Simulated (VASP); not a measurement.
## Adsorption sites of Cl on Hf(0001)

Which site of Hf(0001) does Cl prefer, and what does it do to the work function?

Calculated with VASP 6.6.1; RPBE; plane waves and PAW (Hf), in the first sound run; inputs show where later runs differ.

### 1. The structure

Symmetry: P6_3/mmc, No. 194, hexagonal system. The conventional cell has a = 3.200 Å, b = 3.200 Å, c = 5.062 Å, α = 90.00°, β = 90.00°, γ = 120.00°. Hf has 12 Hf at 3.13 to 3.20 Å nearest.

As a file:

```cif
data_structure
_symmetry_space_group_name_H-M 'P 1'
_symmetry_Int_Tables_number 1
_cell_length_a 3.2000
_cell_length_b 3.2000
_cell_length_c 5.0624
_cell_angle_alpha 90.000
_cell_angle_beta 90.000
_cell_angle_gamma 120.000
_cell_volume 44.89
loop_
_atom_site_label
_atom_site_type_symbol
_atom_site_fract_x
_atom_site_fract_y
_atom_site_fract_z
_atom_site_occupancy
Hf1 Hf 0.00000 0.00000 0.00000 1
Hf2 Hf 0.33333 0.66667 0.50000 1
```

### 2. The bulk reference, job relaxation, k-mesh 14×14×8

The bulk crystal is relaxed first, so that the slabs are cut at this functional's lattice.

INCAR reads:

```
SYSTEM = Hf
PREC = Accurate
ENCUT = 420
EDIFF = 1E-06
NELM = 120
ISMEAR = 1
SIGMA = 0.15
LREAL = .FALSE.
ALGO = Normal
GGA = RP
NBANDS = 10
LASPH = .TRUE.
LORBIT = 11
LWAVE = .FALSE.
LCHARG = .FALSE.
KPAR = 4
IBRION = 2
NSW = 30
ISIF = 3
EDIFFG = -0.01
POTIM = 0.4
```

POSCAR reads:

```
Hf
1.0
    3.2000000000      0.0000000000      0.0000000000
   -1.6000000000      2.7712812921      0.0000000000
    0.0000000000      0.0000000000      5.0624000000
Hf
2
Direct
    0.0000000000      0.0000000000      0.0000000000
    0.3333333333      0.6666666667      0.5000000000
```

KPOINTS reads:

```
Automatic mesh
0
Gamma
14 14 8
0 0 0
```

Potentials, in the order of the species: Hf (PBE family, release 64).

Started as:

```bash
$ mpirun -np 4 vasp_std
```

The program printed:

```text
[banner, memory and clock lines left out]
running    4 mpi-ranks, on    1 nodes
 distrk:  each k-point on    1 cores,    4 groups
 distr:  one band on    1 cores,    1 groups

 POSCAR found type information on POSCAR Hf
 POSCAR found :  1 types and       2 ions
|                                                                             |
|               ----> ADVICE to this user running VASP <----                  |
|                                                                             |
|     You enforced a specific xc type in the INCAR file but a different       |
|     [... a line on the potential file left out ...]
|     I HOPE YOU KNOW WHAT YOU ARE DOING!                                     |
|                                                                             |

 LDA part: xc-table for (Slater+PW92), standard interpolation
 POSCAR, INCAR and KPOINTS ok, starting setup
 FFT: planning ... GRIDC
 FFT: planning ... GRID_SOFT
 FFT: planning ... GRID
 WAVECAR not read
 entering main loop
       N       E                     dE             d eps       ncg     rms          rms(c)
DAV:   1    -0.278911488319E+01   -0.27891E+01   -0.26167E+03  2400   0.523E+02
DAV:   2    -0.192913791150E+02   -0.16502E+02   -0.16088E+02  3912   0.712E+01
DAV:   3    -0.197794289043E+02   -0.48805E+00   -0.48188E+00  3308   0.110E+01
DAV:   4    -0.197835878641E+02   -0.41590E-02   -0.41556E-02  3632   0.104E+00
DAV:   5    -0.197836050105E+02   -0.17146E-04   -0.17143E-04  3244   0.550E-02    0.122E+01
DAV:   6    -0.193275323568E+02    0.45607E+00   -0.20918E-01  2872   0.249E+00    0.613E+00
DAV:   7    -0.190642508882E+02    0.26328E+00   -0.39998E-01  2778   0.325E+00    0.676E-01
DAV:   8    -0.190608553201E+02    0.33956E-02   -0.46327E-03  3456   0.313E-01    0.124E-01
DAV:   9    -0.190605431410E+02    0.31218E-03   -0.64438E-04  3012   0.128E-01    0.401E-02
DAV:  10    -0.190605489698E+02   -0.58288E-05   -0.78627E-06  3806   0.140E-02    0.104E-02
DAV:  11    -0.190605496971E+02   -0.72724E-06   -0.23422E-07  1902   0.289E-03
   1 F= -.19060550E+02 E0= -.19061644E+02  d E =-.190605E+02
 curvature:   0.00 expect dE= 0.000E+00 dE for cont linesearch  0.000E+00
 trial: gam= 0.00000 g(F)=  0.877E-51 g(S)=  0.123E-01 ort = 0.000E+00 (trialstep = 0.100E+01)
 search vector abs. value=  0.123E-01
 bond charge predicted
       N       E                     dE             d eps       ncg     rms          rms(c)
DAV:   1    -0.190629822476E+02   -0.24333E-02   -0.17887E-01  2408   0.305E+00    0.709E-01
DAV:   2    -0.190622546472E+02    0.72760E-03   -0.10966E-03  2812   0.223E-01    0.390E-01
DAV:   3    -0.190618060849E+02    0.44856E-03   -0.70435E-04  2780   0.110E-01    0.779E-03
DAV:   4    -0.190618071532E+02   -0.10683E-05   -0.38166E-06  3820   0.117E-02    0.553E-03
DAV:   5    -0.190618081756E+02   -0.10224E-05   -0.14214E-06  2072   0.533E-03    0.131E-03
DAV:   6    -0.190618082744E+02   -0.98801E-07   -0.68885E-08  1484   0.137E-03
   2 F= -.19061808E+02 E0= -.19062692E+02  d E =-.125858E-02
[...]
3 F= -.19063927E+02 E0= -.19064907E+02  d E =-.337718E-02
[...]
4 F= -.19063926E+02 E0= -.19064905E+02  d E =-.337672E-02
[...]
5 F= -.19063979E+02 E0= -.19064978E+02  d E =-.522592E-04
 trial-energy change:   -0.000052  1 .order   -0.000053   -0.000077   -0.000028
 step:   1.4303(harm=  1.4303)  dis= 0.00000  next Energy=   -19.063987 (dE=-0.605E-04)
 bond charge predicted
       N       E                     dE             d eps       ncg     rms          rms(c)
DAV:   1    -0.190639879677E+02   -0.93111E-05   -0.58633E-04  2428   0.146E-01    0.647E-03
DAV:   2    -0.190639870851E+02    0.88253E-06   -0.33336E-06  3902   0.955E-03
   6 F= -.19063987E+02 E0= -.19064998E+02  d E =-.606677E-04
 curvature:  -0.73 expect dE=-0.144E-05 dE for cont linesearch -0.161E-06
 trial: gam=-0.05610 g(F)=  0.258E-50 g(S)=  0.197E-05 ort = 0.436E-05 (trialstep = 0.102E+01)
 search vector abs. value=  0.175E-05
 reached required accuracy - stopping structural energy minimisation
```

The job ended after 15 s (4 MPI ranks of Intel Xeon 6975P-C (Granite Rapids), shared host; peak memory 0.72 GiB; 57 s of CPU time).

The logs omit lines about the potential files and the build; timing stands in the text.

From OUTCAR (step 2):

```text
ion  position               nearest neighbor table
   1  0.000  0.000  0.000-   2 3.13   2 3.13   2 3.13   2 3.13   2 3.13   2 3.13
   2  0.333  0.667  0.500-   1 3.13   1 3.13   1 3.13   1 3.13   1 3.13   1 3.13

  LATTYP: Found a hexagonal cell.
 ALAT       =     3.2000000000
 C/A-ratio  =     1.5820000000

 Subroutine GETGRP returns: Found 24 space group operations
 (whereof 12 operations were pure point group operations)

The static configuration has the point symmetry D_3h.
 The point group associated with its full space group is D_6h.

 Found    120 irreducible k-points:

   k-points           NKPTS =    120   k-points in BZ     NKDIM =    120   number of bands    NBANDS=     10

   dimension x,y,z NGX =    24 NGY =   24 NGZ =   36
   dimension x,y,z NGXF=    48 NGYF=   48 NGZF=   72

   ENCUT  =  420.0 eV  30.87 Ry    5.56 a.u.   5.35  5.35  8.46*2*pi/ulx,y,z

   NELECT =       8.0000    total number of electrons

 k-points in reciprocal lattice and weights: Automatic mesh
   0.00000000  0.00000000  0.00000000       0.001
   0.07142857  0.00000000  0.00000000       0.004
   0.14285714  0.00000000  0.00000000       0.004
   0.21428571  0.00000000  0.00000000       0.004
   0.28571429  0.00000000  0.00000000       0.004
   0.35714286  0.00000000  0.00000000       0.004
   0.42857143  0.00000000  0.00000000       0.004
   0.50000000  0.00000000  0.00000000       0.002
   0.07142857  0.07142857  0.00000000       0.004
[...]
0.28571429  0.28571429  0.50000000       0.004
   0.35714286  0.28571429  0.50000000       0.004

 average (electrostatic) potential at core
       1 -36.1845       2 -36.1845

 E-fermi :   5.2193

 k-point     1 :       0.0000    0.0000    0.0000
  band No.  band energies     occupation
      1      -2.0868      2.00000
      2       1.5883      2.00000
      3       5.7740     -0.00000
      4       6.3932     -0.00000
      5       6.3932     -0.00000
      6       6.6991     -0.00000
      7       7.2013     -0.00000
    ...

 k-point     2 :       0.0714    0.0000    0.0000
  band No.  band energies     occupation
      1      -1.9391      2.00000
      2       1.7352      2.00000
      3       5.5803     -0.00348
      4       6.0015     -0.00000
      5       6.5341     -0.00000
      6       6.9775     -0.00000
      7       7.0604     -0.00000
    ...

 k-point     3 :       0.1429    0.0000    0.0000
  band No.  band energies     occupation
      1      -1.5098      2.00000
      2       2.1432      2.00000
      3       5.0868      2.01674
      4       5.4146     -0.06927
      5       6.6140     -0.00000
      6       6.9514     -0.00000
      7       7.2122     -0.00000
      8       7.3048     -0.00000
    ...

  Total       -0.0043091     -0.0043091     -0.0080662      0.0000000      0.0000000      0.0000000
  in kB       -0.1515161     -0.1515161     -0.2836250      0.0000000      0.0000000      0.0000000
  external PRESSURE =      -0.1955524 kB  Pullay stress =       0.0000000 kB

  energy-cutoff  :      420.00
  volume of cell :       45.57
      direct lattice vectors                 reciprocal lattice vectors
     3.219639139 -0.000000000  0.000000000     0.310593814  0.179321422 -0.000000000
    -1.609819570  2.788289286  0.000000000     0.000000000  0.358642844 -0.000000000
    -0.000000000  0.000000000  5.075658563    -0.000000000 -0.000000000  0.197018769

 POSITION                                       TOTAL-FORCE (eV/Angst)
 -----------------------------------------------------------------------------------
      0.00000     -0.00000      0.00000         0.000000     -0.000000      0.000000
     -0.00000      1.85886      2.53783        -0.000000      0.000000     -0.000000
 -----------------------------------------------------------------------------------
    total drift:                               -0.000000      0.000000     -0.000000

  FREE ENERGIE OF THE ION-ELECTRON SYSTEM (eV)
  ---------------------------------------------------
  free  energy   TOTEN  =       -19.0639870851 eV

  energy  without entropy=      -19.0670206014  energy(sigma->0) =      -19.06499826

 reached required accuracy - stopping structural energy minimisation

 total charge
# of ion       s       p       d       tot
------------------------------------------
    1        0.617   0.482   1.932   3.031
    2        0.617   0.482   1.932   3.031
--------------------------------------------------
tot          1.234   0.964   3.864   6.062

[... 3 further parts left out ...]
```

CONTCAR:

```
Hf
   1.00000000000000
     3.2196391394049519   -0.0000000000000000    0.0000000000000000
    -1.6098195697024760    2.7882892857329642    0.0000000000000000
    -0.0000000000000000    0.0000000000000000    5.0756585627497977
  Hf
     2
Direct
     0.0000000000000000    0.0000000000000000    0.0000000000000000
     0.3333333332999970    0.6666666667000030    0.5000000000000000
```

The PAW data sets were made with PBE, which is usual practice but a small mismatch for other functionals. The data set Hf keeps the semicore shell frozen, which is cheaper and a little less accurate. The run keeps the 24 symmetry operations of its start, so it cannot find a distortion of lower symmetry.

Step by step:

| step | energy less that of the first step (eV) | largest force (eV/Å) | pressure (GPa) | volume (Å³) |
| --- | --- | --- | --- | --- |
| 1 | 0.0000 | 0.0000 | 1.64 | 44.89 |
| 2 | -0.0013 | 0.0000 | -1.25 | 46.10 |
| 3 | -0.0034 | 0.0000 | 0.00 | 45.56 |
| 4 | -0.0034 | 0.0000 | -0.03 | 45.57 |
| 5 | -0.0034 | 0.0000 | -0.03 | 45.57 |
| 6 | -0.0034 | 0.0000 | -0.02 | 45.57 |

| conventional cell, symmetrised | before | after | change |
| --- | --- | --- | --- |
| a (Å) | 3.200 | 3.220 | +0.6 % |
| b (Å) | 3.200 | 3.220 | +0.6 % |
| c (Å) | 5.062 | 5.076 | +0.3 % |
| volume (Å³/atom) | 22.45 | 22.78 | +1.5 % |

The relaxed structure:

```cif
data_structure
_symmetry_space_group_name_H-M 'P 1'
_symmetry_Int_Tables_number 1
_cell_length_a 3.2196
_cell_length_b 3.2196
_cell_length_c 5.0757
_cell_angle_alpha 90.000
_cell_angle_beta 90.000
_cell_angle_gamma 120.000
_cell_volume 45.57
loop_
_atom_site_label
_atom_site_type_symbol
_atom_site_fract_x
_atom_site_fract_y
_atom_site_fract_z
_atom_site_occupancy
Hf1 Hf 0.00000 0.00000 0.00000 1
Hf2 Hf 0.33333 0.66667 0.50000 1
```

This step gave:

```
electronic cycles       : 29
electrons               : 8
free energy (TOTEN)     : -19.06 eV
energy at zero smearing : -19.06 eV
Fermi energy            : 5.219 eV
metallic                : yes
```

The run ended after 6 ionic steps, 0.003 eV below its first step, once forces and stress met EDIFFG = -0.01.

Energy at zero smearing: -19.06500 eV.

### 3. The bulk reference, job self-consistent run, k-mesh 17×17×9

INCAR reads:

```
SYSTEM = Hf
PREC = Normal
ENCUT = 320
EDIFF = 1E-06
NELM = 120
ISMEAR = 1
SIGMA = 0.15
LREAL = .FALSE.
ALGO = Fast
GGA = RP
NBANDS = 10
LASPH = .TRUE.
LORBIT = 11
LWAVE = .FALSE.
LCHARG = .FALSE.
KPAR = 4
```

POSCAR reads:

```
Hf
1.0
    3.2196391394      0.0000000000      0.0000000000
   -1.6098195697      2.7882892857      0.0000000000
    0.0000000000      0.0000000000      5.0756585627
Hf
2
Direct
    0.0000000000      0.0000000000      0.0000000000
    0.3333333333      0.6666666667      0.5000000000
```

KPOINTS reads:

```
Automatic mesh
0
Gamma
17 17 9
0 0 0
```

Started as:

```bash
$ mpirun -np 4 vasp_std
```

The program printed:

```text
[banner, memory and clock lines left out]
running    4 mpi-ranks, on    1 nodes
[...]
[... a notice as in an earlier step ...]

 LDA part: xc-table for (Slater+PW92), standard interpolation
 POSCAR, INCAR and KPOINTS ok, starting setup
[...]
entering main loop
       N       E                     dE             d eps       ncg     rms          rms(c)
DAV:   1    -0.540591779904E+01   -0.54059E+01   -0.21795E+03  3300   0.411E+02
DAV:   2    -0.193821474842E+02   -0.13976E+02   -0.13600E+02  5404   0.629E+01
DAV:   3    -0.198069130030E+02   -0.42477E+00   -0.42077E+00  4516   0.998E+00
DAV:   4    -0.198111717945E+02   -0.42588E-02   -0.42551E-02  5150   0.102E+00
[...]
RMM:  14    -0.190627455820E+02   -0.53938E-05   -0.52069E-05  4433   0.345E-02    0.149E-02
RMM:  15    -0.190627470290E+02   -0.14470E-05   -0.16859E-05  4117   0.171E-02    0.687E-03
RMM:  16    -0.190627467098E+02    0.31924E-06   -0.24018E-06  3385   0.683E-03
   1 F= -.19062747E+02 E0= -.19063431E+02  d E =0.205204E-02
```

Elapsed: 4.8 s, on 4 MPI ranks; peak memory 0.51 GiB.

OUTCAR, selected parts (step 3):

```text
  Total       -0.0493344     -0.0493344      0.0176591      0.0000000      0.0000000      0.0000000
  in kB       -1.7346946     -1.7346946      0.6209301      0.0000000      0.0000000      0.0000000
  external PRESSURE =      -0.9494864 kB  Pullay stress =       0.0000000 kB

 POSITION                                       TOTAL-FORCE (eV/Angst)
 -----------------------------------------------------------------------------------
      0.00000      0.00000      0.00000        -0.000000      0.000000      0.000000
     -0.00000      1.85886      2.53783         0.000000     -0.000000      0.000000
 -----------------------------------------------------------------------------------
    total drift:                               -0.000000      0.000000     -0.000000

  FREE ENERGIE OF THE ION-ELECTRON SYSTEM (eV)
  ---------------------------------------------------
  free  energy   TOTEN  =       -19.0627467098 eV

  energy  without entropy=      -19.0647987478  energy(sigma->0) =      -19.06343072

[... 3 further parts left out ...]
[key lines of the parts left out:]
E-fermi :   5.2268
```

This step gave:

- electronic cycles: 16
- Fermi energy: 5.227 eV

Energy at zero smearing: -19.06343 eV.

The run ends at a pressure of -0.09 GPa.

[end of part 1 of 7]

[Lines on the potential files, build, host, timing and source positions are cut from VASP's logs without a mark.]

[Logs are printed without paths, hosts, clocks, repeated set-up lines and the standing remarks that a program may print on its own settings, such as how far it seeks lower states.]

[Hosts, paths, dates, database ids (printed as entryN), source tags and the programs' standing remarks are cut or masked in the printed files.]

[Runs that stopped without an error message from VASP are left out.]

[In band tables of VASP the shares of atoms and orbitals are scaled to a sum of 1 inside the atoms' spheres.]
